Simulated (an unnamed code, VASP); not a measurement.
# Mo (321) in two plane-wave programs, part 2 of 2

One calculation is typed for both programs; each brings its own data sets. How far apart do they land? The cell is taken from a series of runs on this material, whose earlier steps may have relaxed, scaled, displaced or heated it; both programs get it as it stands.

VASP 6.6.1 and the unnamed code.

So far: The structure; the unnamed code: single point, PBE.

## Step 3: VASP: single point, PBE

Level of this step: PBE; plane waves and PAW (Mo_sv) (VASP).

The same cell, functional, mesh and smearing now go to VASP, with its own data sets.

Lines of VASP's logs that name or quote its potential files are left out.

The input, INCAR:

```
SYSTEM = Mo
PREC = Accurate
ENCUT = 400
EDIFF = 1E-06
NELM = 120
ISMEAR = -1
SIGMA = 0.05
LREAL = .FALSE.
ALGO = Normal
GGA = PE
NBANDS = 95
LASPH = .TRUE.
LORBIT = 11
LWAVE = .FALSE.
LCHARG = .FALSE.
ISIF = 2
LDIPOL = .TRUE.
IDIPOL = 3
DIPOL = 0.5 0.5 0.498
LVHAR = .TRUE.
GGA_COMPAT = .FALSE.
NELMDL = -8
KPAR = 2
```

The input, POSCAR:

```
Mo
1.0
    2.7279800200      0.0000000000      0.0000000000
   -0.9093266700      6.8047777300      0.0000000000
    0.0000000000      0.0000000000     25.4187291202
Mo
11
Direct
    0.6428571400      0.9285714300      0.3343990945
    0.8571428600      0.5714285700      0.3675192756
    0.0714285700      0.2142857100      0.4006394567
    0.2985563604      0.8580285465      0.4287466142
    0.5194926643      0.5046605928      0.4637993796
    0.7227547586      0.1437894449      0.4986827836
    0.9272442524      0.7878859186      0.5316551832
    0.1450664152      0.4301112087      0.5650359710
    0.3653111995      0.0733836305      0.5996293353
    0.6011447130      0.7194120802      0.6274164897
    0.8118259375      0.3655951249      0.6565158951
```

The input, KPOINTS:

```
Automatic mesh
0
Gamma
22 10 1
0 0 0
```

PAW data sets: Mo_sv (PBE family, release 64).

The run is started by

```
> mpirun -np 2 vasp_std
```

Numbers of over 12 decimals in the logs are rounded to 6 here.

Output:

```text
[banner, memory and clock lines left out]
running    2 mpi-ranks, on    1 nodes
 distrk:  each k-point on    1 cores,    2 groups
 distr:  one band on    1 cores,    1 groups

 POSCAR found type information on POSCAR Mo
 POSCAR found :  1 types and      11 ions
 LDA part: xc-table for (Slater+PW92), standard interpolation
 POSCAR, INCAR and KPOINTS ok, starting setup
 FFT: planning ... GRIDC
 FFT: planning ... GRID_SOFT
 FFT: planning ... GRID
 WAVECAR not read
 entering main loop
       N       E                     dE             d eps       ncg     rms          rms(c)
DAV:   1     0.140140191738E+04    0.14014E+04   -0.90500E+04 29064   0.122E+03
DAV:   2    -0.669661866224E+02   -0.14684E+04   -0.14260E+04 24178   0.411E+02
DAV:   3    -0.120478018689E+03   -0.53512E+02   -0.51110E+02 28190   0.654E+01
DAV:   4    -0.122515741243E+03   -0.20377E+01   -0.19891E+01 28064   0.958E+00
DAV:   5    -0.122598358489E+03   -0.82617E-01   -0.81812E-01 28538   0.157E+00
DAV:   6    -0.122602013326E+03   -0.36548E-02   -0.36340E-02 28360   0.285E-01
DAV:   7    -0.122602237480E+03   -0.22415E-03   -0.22348E-03 25794   0.574E-02
DAV:   8    -0.122602248211E+03   -0.10731E-04   -0.10712E-04 24584   0.122E-02    0.440E+01
DAV:   9    -0.124114816499E+03   -0.15126E+01   -0.66971E+01 27948   0.307E+01    0.250E+01
DAV:  10    -0.241161408108E+03   -0.11705E+03   -0.99489E+02 30250   0.762E+01    0.520E+01
DAV:  11    -0.164165481669E+03    0.76996E+02   -0.61448E+02 30313   0.512E+01    0.453E+01
DAV:  12    -0.119167776823E+03    0.44998E+02   -0.14047E+02 29729   0.264E+01    0.181E+01
DAV:  13    -0.114220608354E+03    0.49472E+01   -0.38166E+01 29472   0.149E+01    0.874E+00
DAV:  14    -0.113841520666E+03    0.37909E+00   -0.46782E+00 28272   0.708E+00    0.729E+00
[...]
DAV:  33    -0.113250820265E+03   -0.16844E-04   -0.11827E-06 15568   0.276E-03    0.146E-03
DAV:  34    -0.113250833590E+03   -0.13325E-04   -0.11927E-06 15920   0.165E-03    0.101E-03
DAV:  35    -0.113250841618E+03   -0.80281E-05   -0.93230E-07 15355   0.153E-03    0.121E-03
DAV:  36    -0.113250848267E+03   -0.66488E-05   -0.46264E-07 14568   0.191E-03    0.106E-03
DAV:  37    -0.113250853743E+03   -0.54764E-05   -0.13637E-07 13974   0.839E-04    0.489E-04
DAV:  38    -0.113250857985E+03   -0.42421E-05   -0.19647E-07 14380   0.798E-04    0.334E-04
DAV:  39    -0.113250859651E+03   -0.16660E-05   -0.85597E-08 13738   0.643E-04    0.103E-04
DAV:  40    -0.113250860098E+03   -0.44649E-06   -0.30740E-08 13053   0.285E-04
   1 F= -.11325086E+03 E0= -.11321449E+03  d E =-.727444E-01
```

Hardware: 2 MPI ranks of Intel Xeon 6975P-C (Granite Rapids), shared host.

OUTCAR, selected parts (step 3):

```text
ion  position               nearest neighbor table
   1  0.643  0.929  0.334-   4 2.60   3 2.73   2 2.73   4 3.07   3 3.15   2 3.15
   2  0.857  0.571  0.368-   5 2.63   4 2.67   3 2.73   1 2.73   4 3.07   5 3.11   1 3.15   3 3.15

  LATTYP: Found a simple monoclinic cell.
 ALAT       =     2.7279800200
 B/A-ratio  =     9.3177841970
 C/A-ratio  =     2.5166114788
 COS(beta)  =    -0.1324532352

 Subroutine GETGRP returns: Found  1 space group operations
 (whereof  1 operations were pure point group operations)

The static configuration has the point symmetry C_1 .

 Found    112 irreducible k-points:

   k-points           NKPTS =    112   k-points in BZ     NKDIM =    112   number of bands    NBANDS=     95

   dimension x,y,z NGX =    18 NGY =   48 NGZ =  168
   dimension x,y,z NGXF=    36 NGYF=   96 NGZF=  336

   ENCUT  =  400.0 eV  29.40 Ry    5.42 a.u.   4.45 11.20 41.45*2*pi/ulx,y,z

   NELECT =     154.0000    total number of electrons

 k-points in reciprocal lattice and weights: Automatic mesh
   0.00000000  0.00000000  0.00000000       0.005
   0.04545455 -0.00000000  0.00000000       0.009
   0.09090909 -0.00000000  0.00000000       0.009
   0.13636364  0.00000000  0.00000000       0.009
   0.18181818 -0.00000000  0.00000000       0.009
   0.22727273  0.00000000  0.00000000       0.009
   0.27272727 -0.00000000  0.00000000       0.009
   0.31818182 -0.00000000  0.00000000       0.009
   0.36363636 -0.00000000  0.00000000       0.009
[...]
0.45454545  0.50000000  0.00000000       0.009
   0.50000000  0.50000000  0.00000000       0.005

 dipolmoment           0.000000      0.000000      0.008296 electrons x Angstroem

 average (electrostatic) potential at core
       1 -79.5655       2 -79.6750       3 -79.6679       4 -79.8742       5 -79.7966
       6 -79.7524       7 -79.7958       8 -79.8533       9 -79.6620      10 -79.6401
      11 -79.5075

 E-fermi :   1.9984

 k-point     1 :       0.0000    0.0000    0.0000
  band No.  band energies     occupation
    ...
     73       0.9647      2.00000
     74       1.0681      2.00000
     75       1.1786      2.00000
     76       1.7546      1.98486
     77       1.9049      1.73298
     78       2.2104      0.02840
     79       2.2613      0.01036
     80       2.5856      0.00002
     81       2.7045      0.00000
     82       3.0609      0.00000
    ...

 k-point     2 :       0.0455   -0.0000    0.0000
  band No.  band energies     occupation
    ...
     73       0.9423      2.00000
     74       1.0428      2.00000
     75       1.1270      2.00000
     76       1.7186      1.99260
     77       1.8198      1.94536
     78       2.0651      0.41683
     79       2.1753      0.05649
     80       2.4503      0.00024
     81       2.6069      0.00001
     82       2.9039      0.00000
    ...

 k-point     3 :       0.0909   -0.0000    0.0000
  band No.  band energies     occupation
    ...
     75       1.0806      2.00000
     76       1.4927      1.99992
     77       1.6566      1.99785
     78       1.7560      1.98444
     79       2.0065      0.91864
     80       2.2243      0.02160
     81       2.3789      0.00099
     82       2.6115      0.00001
     83       2.7316      0.00000
     84       2.8964      0.00000
    ...

  Total       -6.1454043     -5.6039089     -2.6448333     -0.7251235     -0.0666255      0.0658115
  in kB      -20.8666187    -19.0279800     -8.9804878     -2.4621447     -0.2262258      0.2234620
  external PRESSURE =     -16.2916955 kB  Pullay stress =       0.0000000 kB

  energy-cutoff  :      400.00
  volume of cell :      471.86
      direct lattice vectors                 reciprocal lattice vectors
     2.727980020  0.000000000  0.000000000     0.366571600  0.048985190  0.000000000
    -0.909326670  6.804777730  0.000000000     0.000000000  0.146955571  0.000000000
     0.000000000  0.000000000 25.418729120     0.000000000  0.000000000  0.039341070

 POSITION                                       TOTAL-FORCE (eV/Angst)
 -----------------------------------------------------------------------------------
      0.90933      6.31872      8.50000        -0.083807     -0.017119      1.068874
      1.81865      3.88844      9.34187        -0.134028      0.080057      0.054724
      0.00000      1.45817     10.18375         0.248457     -0.048899     -1.146479
      0.03423      5.83869     10.89819         0.005389     -0.015473     -0.020634
      0.95826      3.43410     11.78919        -0.011012     -0.007814     -0.027921
      1.84091      0.97846     12.67588        -0.004284      0.006007     -0.008290
      1.81306      5.36139     13.51400         0.006009      0.005986      0.019462
      0.00463      2.92681     14.36250         0.010377      0.005208      0.011784
      0.92983      0.49936     15.24182        -0.006951     -0.000187      0.017267
      0.98573      4.89544     15.94813        -0.001082      0.019986     -0.025012
      1.88220      2.48779     16.68780        -0.029068     -0.027753      0.056225
 -----------------------------------------------------------------------------------
    total drift:                                0.000632     -0.000465      0.001652

  FREE ENERGIE OF THE ION-ELECTRON SYSTEM (eV)
  ---------------------------------------------------
  free  energy   TOTEN  =      -113.2508600978 eV

  energy  without entropy=     -113.1781156698  energy(sigma->0) =     -113.21448788

 vacuum level on the upper side and lower side of the slab         6.190         6.109

 total charge
# of ion       s       p       d       tot
------------------------------------------
    1        2.377   6.079   3.965  12.422
    2        2.374   6.142   3.911  12.427
    3        2.382   6.178   3.901  12.461
    4        2.385   6.207   3.926  12.518
    5        2.381   6.203   3.926  12.509
    6        2.376   6.203   3.912  12.491
    7        2.380   6.202   3.925  12.507
    8        2.389   6.212   3.948  12.550
    9        2.382   6.175   3.904  12.461
   10        2.380   6.147   3.930  12.457
   11        2.398   6.094   4.025  12.516
--------------------------------------------------
tot         26.205  67.842  43.272 137.319

[... 3 further parts left out ...]
```

## Step 4: Comparison

Known differences besides the potentials themselves: the cutoff is 420 eV in the unnamed code and 400 eV in VASP. Total energies have different zeros and are not compared.

The two programs side by side:

| quantity | unnamed code | VASP | difference |
| --- | --- | --- | --- |
| work function, lower of the two faces (eV) | 4.11 | 4.11 | 0.00 |
| work function, higher of the two faces (eV) | 4.19 | 4.19 | 0.00 |

Where the cell holds vacuum, a pressure given here is an average over it and none of the material.

## Step 5: What came out

```
difference in work function, higher of the two faces (single point, PBE) : 0.0027 eV
```

The difference in work function, higher of the two faces is 0.0027 eV (single point, PBE). How closely two codes agree says nothing of how well the functional describes the real material.

[Lines on the potential files, build, host, timing and source positions are cut from VASP's logs without a mark.]

[Logs are printed without paths, hosts, clocks, repeated set-up lines and the standing remarks that a program may print on its own settings, such as how far it seeks lower states.]

[Hosts, paths, dates, database ids (printed as entryN), source tags and the programs' standing remarks are cut or masked in the printed files.]

[VASP runs that did not converge can be left out without a line of their own.]
